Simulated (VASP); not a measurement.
# H2CS2O in VASP: further runs, part 2 of 3

VASP 6.6.1. Earlier steps stand in the parts before.

### Step 4. Single point, PBE+D3(BJ)

Contents of INCAR:

```
SYSTEM = H2CS2O
PREC = Accurate
ENCUT = 520
EDIFF = 1E-7
ISMEAR = -1
SIGMA = 0.05
LREAL = Auto
LASPH = .True.
NELM = 100
ALGO = Fast
ISIF = 2
LWAVE = .False.
LCHARG = .True.
GGA = PE
IVDW = 12
LELF = .True.
LVHAR = .True.
NBANDS = 51
```

Contents of KPOINTS:

```
Automatic mesh
0
Gamma
  1 1 1
  0 0 0
```

Contents of POSCAR:

```
H2CS2O
1.0
    7.9738730000      0.0000000000      0.0000000000
    0.0000000000      7.9738730000      0.0000000000
    0.0000000000      0.0000000000      7.9738730000
S C O H
6 3 3 6
Direct
    0.9152892202      0.8789956900      0.7192740592
    1.0009690398      0.9821199811      0.3569783467
    0.4193696087      0.3419166571     -0.0310388691
    0.6119485475      0.0245551942      0.0762113969
    1.0221005526      0.6430501213      0.0310388691
    0.8553058219      0.4479629911      0.3269176723
    0.9358062262      0.9252091173      0.5271465949
    0.5207883296      0.1838128097      0.0162781624
    0.9506296376      0.5355114133      0.1741562726
    0.1399194595      0.5650453675      0.5732095307
    0.3872898402      0.8841124006      0.7096802269
    0.9464284169      0.2628082991      0.9534889758
    0.0285181367      0.6306847375      0.5879200735
    0.1205813035      0.4702482721      0.5064038517
    0.3387437949      0.9661302607      0.7730120608
    0.3595241610      0.9190264254      0.5903404782
    0.8264239975      0.2389804804      0.9561100359
    0.9695037782      0.3612673540      0.8818550283
```

Potentials or basis: VASP PAW PBE potentials, release 64 (S, C, O, H).

Launch:

```sh
> cat potpaw_PBE.64/S/POTCAR potpaw_PBE.64/C/POTCAR potpaw_PBE.64/O/POTCAR potpaw_PBE.64/H/POTCAR > POTCAR
> mpirun -np 1 vasp_gam > vasp.out
```

OUTCAR:

```text
SYSTEM = H2CS2O
   PREC = Accurate
   ENCUT = 520
   EDIFF = 1E-7
   ISMEAR = -1
   LREAL = Auto
   LASPH = .True.
   NELM = 100
   ISIF = 2
   GGA = PE
   IVDW = 12
 IVDW          = 12

 ion  position               nearest neighbor table
   1  0.915  0.879  0.719-   7 1.58
   2  0.001  0.982  0.357-   7 1.52
   3  0.419  0.342  0.969-   8 1.54
   4  0.612  0.025  0.076-   8 1.54
   5  0.022  0.643  0.031-   9 1.54
   6  0.855  0.448  0.327-   9 1.60
   7  0.936  0.925  0.527-   2 1.52   1 1.58
   8  0.521  0.184  0.016-   4 1.54   3 1.54
   9  0.951  0.536  0.174-   5 1.54   6 1.60
  10  0.140  0.565  0.573-  14 0.94  13 1.04
  11  0.387  0.884  0.710-  15 0.91  16 1.02
  12  0.946  0.263  0.953-  17 0.98  18 0.99
  13  0.029  0.631  0.588-  10 1.04
  14  0.121  0.470  0.506-  10 0.94
  15  0.339  0.966  0.773-  11 0.91
  16  0.360  0.919  0.590-  11 1.02
  17  0.826  0.239  0.956-  12 0.98
  18  0.970  0.361  0.882-  12 0.99

  LATTYP: Found a simple cubic cell.
 ALAT       =     7.9738730000

  Lattice vectors:

 A1 = (   7.9738730000,   0.0000000000,   0.0000000000)
 A2 = (   0.0000000000,   7.9738730000,   0.0000000000)
 A3 = (   0.0000000000,   0.0000000000,   7.9738730000)

Analysis of symmetry for initial positions (statically):
=====================================================================
 Subroutine PRICEL returns:
 Original cell was already a primitive cell.

 Routine SETGRP: Setting up the symmetry group for a
 simple cubic supercell.

 Subroutine GETGRP returns: Found  1 space group operations
 (whereof  1 operations were pure point group operations)
 out of a pool of 48 trial point group operations.

The static configuration has the point symmetry C_1 .

Analysis of symmetry for dynamics (positions and initial velocities):
=====================================================================
 Subroutine PRICEL returns:
 Original cell was already a primitive cell.

 Routine SETGRP: Setting up the symmetry group for a
 simple cubic supercell.

 Subroutine GETGRP returns: Found  1 space group operations
 (whereof  1 operations were pure point group operations)
 out of a pool of 48 trial point group operations.

The dynamic configuration has the point symmetry C_1 .

 Subroutine INISYM returns: Found  1 space group operations
 (whereof  1 operations are pure point group operations),
 and found     1 'primitive' translations

----------------------------------------------------------------------------------------

                                     Primitive cell

  volume of cell :     507.0000

  direct lattice vectors                    reciprocal lattice vectors
     7.973873000  0.000000000  0.000000000     0.125409572  0.000000000  0.000000000
     0.000000000  7.973873000  0.000000000     0.000000000  0.125409572  0.000000000
     0.000000000  0.000000000  7.973873000     0.000000000  0.000000000  0.125409572

  length of vectors
     7.973873000  7.973873000  7.973873000     0.125409572  0.125409572  0.125409572

  position of ions in fractional coordinates (direct lattice)
     0.915289220  0.878995690  0.719274059
     0.000969040  0.982119981  0.356978347
     0.419369609  0.341916657  0.968961131
     0.611948547  0.024555194  0.076211397
     0.022100553  0.643050121  0.031038869
     0.855305822  0.447962991  0.326917672
[... 10 lines left out ...]
     0.826423998  0.238980480  0.956110036
     0.969503778  0.361267354  0.881855028

  ion indices of the primitive-cell ions
   primitive index   ion index
                 1           1
                 2           2
                 3           3
                 4           4
                 5           5
                 6           6
[... 10 lines left out ...]
                17          17
                18          18

----------------------------------------------------------------------------------------

 KPOINTS: Automatic mesh

Automatic generation of k-mesh.
 Grid dimensions read from file:
 generate k-points for:    1    1    1

 Generating k-lattice:

  Cartesian coordinates                     Fractional coordinates (reciprocal lattice)
     0.125409572  0.000000000  0.000000000     1.000000000  0.000000000  0.000000000
     0.000000000  0.125409572  0.000000000     0.000000000  1.000000000  0.000000000
     0.000000000  0.000000000  0.125409572     0.000000000  0.000000000  1.000000000

  Length of vectors
     0.125409572  0.125409572  0.125409572

  Shift w.r.t. Gamma in fractional coordinates (k-lattice)
     0.000000000  0.000000000  0.000000000

 Subroutine IBZKPT returns following result:
 ===========================================

 Found      1 irreducible k-points:

 Following reciprocal coordinates:
            Coordinates               Weight
  0.000000  0.000000  0.000000      1.000000
   k-points           NKPTS =      1   k-points in BZ     NKDIM =      1   number of bands    NBANDS=     51
   number of dos      NEDOS =    301   number of ions     NIONS =     18
   total plane-waves  NPLWV = 216000
   dimension x,y,z NGX =    60 NGY =   60 NGZ =   60
   dimension x,y,z NGXF=   120 NGYF=  120 NGZF=  120
   ions per type =               6   3   3   6
   NGX,Y,Z   is equivalent  to a cutoff of  12.51, 12.51, 12.51 a.u.
   NGXF,Y,Z  is equivalent  to a cutoff of  25.02, 25.02, 25.02 a.u.
 SYSTEM =  H2CS2O
   PREC   = accura    normal or accurate (medium, high low for compatibility)
   ISTART =      0    job   : 0-new  1-cont  2-samecut
   ICHARG =      2    charge: 1-file 2-atom 10-const
   ISPIN  =      1    spin polarized calculation?
   LNONCOLLINEAR =      F non collinear calculations
   LSORBIT =      F    spin-orbit coupling
   LASPH  =      T    aspherical Exc in radial PAW
   ENCUT  =  520.0 eV  38.22 Ry    6.18 a.u.  14.83 14.83 14.83*2*pi/ulx,y,z
   NELM   =    100;   NELMIN=  2; NELMDL= -5     # of ELM steps
   EDIFF  = 0.1E-06   stopping-criterion for ELM
   LREAL  =      T    real-space projection
   EDIFFG = 0.1E-05   stopping-criterion for IOM
   NSW    =      0    number of steps for IOM
   IBRION =     -1    ionic relax: 0-MD 1-quasi-New 2-CG
   NFREE  =      0    steps in history (QN), initial steepest desc. (CG)
   ISIF   =      2    stress and relaxation
   ISYM   =      2    0-nonsym 1-usesym 2-fastsym
   POTIM  = 0.5000    time-step for ionic-motion
   TEBEG  =    0.0;   TEEND  =   0.0 temperature during run
   PSTRESS=    0.0 pullay stress
   NELECT =      72.0000    total number of electrons
   NUPDOWN=      -1.0000    fix difference up-down
   EMIN   =  10.00;   EMAX   =-10.00  energy-range for DOS
   EFERMI =   0.00;   METHOD = LEGACY
   ISMEAR =    -1;   SIGMA  =   0.05  broadening in eV -4-tet -1-fermi 0-gaus
   EFERMI_NEDOS =   21; number of points for ismear=-14 and -15
   IALGO  =     68    algorithm
   IMIX   =      4    mixing-type and parameters
     AMIX     =   0.40;   BMIX     =  1.00
     AMIX_MAG =   1.60;   BMIX_MAG =  1.00
  volume/ion in A,a.u.               =      28.17       190.08
  Fermi-wavevector in a.u.,A,eV,Ry     =   0.854115  1.614043  9.925619  0.729512
  Thomas-Fermi vector in A             =   1.970662
   LORBIT       =      0    0 simple, 1 ext, 2 COOP (PROOUT), +10 PAW based schemes
   GGA     = PE    functional components
   LHFCALC =     F    Hartree Fock is set to
   AEXX    =    0.0000 exact exchange contribution
   IVDW    =    12    specifies the selected vdW correction
   LEPSILON=     F    determine dielectric tensor
   LRPA    =     F    only Hartree local field effects (RPA)
 non-spin polarized calculation
 RMM-DIIS sequential band-by-band and
  energy-cutoff  :      520.00
  volume of cell :      507.00
 maximum number of plane-waves:      6807
 NGX is ok and might be reduce to    60
   NGX = 29   NGY = 29   NGZ = 29

 number of electron      72.0000010 magnetization

 Free energy of the ion-electron system (eV)
  ---------------------------------------------------
  ext. energy  EPLUGINS =         0.00000000
  ---------------------------------------------------
  free energy    TOTEN  =       -91.96285133 eV

  energy without entropy =      -91.96285133  energy(sigma->0) =      -91.96285133

 E-fermi :  -2.0045     XC(G=0):  -5.5327

 val. band max:       -3.2952851916   @ k =   0.0000   0.0000   0.0000
 cond. band min:       0.0705345756   @ k =   0.0000   0.0000   0.0000
 fundamental gap:      3.3658197672
 Fermi energy:        -2.0044958771

 k-point     1 :       0.0000    0.0000    0.0000
  band No.  band energies     occupation
      1     -21.8625      2.00000
      2     -21.6806      2.00000
      3     -21.4520      2.00000
      4     -18.2868      2.00000
      5     -18.2573      2.00000
      6     -18.0617      2.00000
[... 40 lines left out ...]
     47       3.4501      0.00000
     48       4.0445      0.00000
 [bands above 48 left out]

------------------------ aborting loop because EDIFF is reached ----------------------------------------

 Edisp (eV)   -1.07900

 E8    (eV) :    -0.3292

  FORCE on cell =-STRESS in cart. coord.  units (eV):
  Direction    XX          YY          ZZ          XY          YZ          ZX
  --------------------------------------------------------------------------------------
  -------------------------------------------------------------------------------------
  Total      -0.91258     3.82442     0.52752    -0.69173     2.75834     0.47321
  in kB      -2.88384    12.08561     1.66704    -2.18595     8.71666     1.49540
  external pressure =        3.62 kB  Pullay stress =        0.00 kB

 VOLUME and BASIS-vectors are now :
 -----------------------------------------------------------------------------
  energy-cutoff  :      520.00
  volume of cell :      507.00
      direct lattice vectors                 reciprocal lattice vectors
     7.973873000  0.000000000  0.000000000     0.125409572  0.000000000  0.000000000
     0.000000000  7.973873000  0.000000000     0.000000000  0.125409572  0.000000000
     0.000000000  0.000000000  7.973873000     0.000000000  0.000000000  0.125409572

 POSITION                                       TOTAL-FORCE (eV/Angst)
 -----------------------------------------------------------------------------------
      7.29840      7.00900      5.73540        -0.591342      0.215577     -1.072251
      0.00773      7.83130      2.84650         0.095178      0.496475     -1.838120
      3.34400      2.72640      7.72637        -0.194269      0.526529     -0.353818
      4.87960      0.19580      0.60770         0.634178     -0.873415      0.215927
      0.17623      5.12760      0.24750         0.679177      0.355672     -0.475889
      6.82010      3.57200      2.60680         0.752202      0.466179     -1.336323
[... 10 lines left out ...]
      6.58980      1.90560      7.62390         0.210302      0.274419     -0.261555
      7.73070      2.88070      7.03180        -0.505976     -0.669689      0.350905
 -----------------------------------------------------------------------------------
    total drift:                                0.008078     -0.000178      0.004398

  FREE ENERGIE OF THE ION-ELECTRON SYSTEM (eV)
  ---------------------------------------------------
  free  energy   TOTEN  =       -93.0418497689 eV

  energy  without entropy=      -93.0418497689  energy(sigma->0) =      -93.04184977
```

Wall time 54 s (1 thread of AMD EPYC 7R43 (Zen 3), shared host); peak memory 0.46 GiB.

What came out:

* Free energy: -93.0418 eV
* Pressure: 0.4 GPa
* Largest force: 4.434 eV/Å
* Band gap on the k mesh: 3.37 eV, direct
* Dispersion energy per atom: -0.060 eV

Forces on the atoms (eV/Å):
```
S   -0.591  0.216 -1.072
S    0.095  0.496 -1.838
S   -0.194  0.527 -0.354
S    0.634 -0.873  0.216
S    0.679  0.356 -0.476
S    0.752  0.466 -1.336
C    0.370 -0.375  2.765
C   -0.549  0.362  0.171
C   -1.560 -0.679  1.960
O   -1.114  2.755  1.784
O    1.169 -1.952 -3.806
O    0.435 -0.018 -0.380
H    2.058 -1.496 -0.461
H   -0.712 -1.368 -1.108
H   -1.570  2.661  2.148
H    0.394 -0.681  1.698
H    0.210  0.274 -0.262
H   -0.506 -0.670  0.351
```

(Part 2 of 3 ends here.)
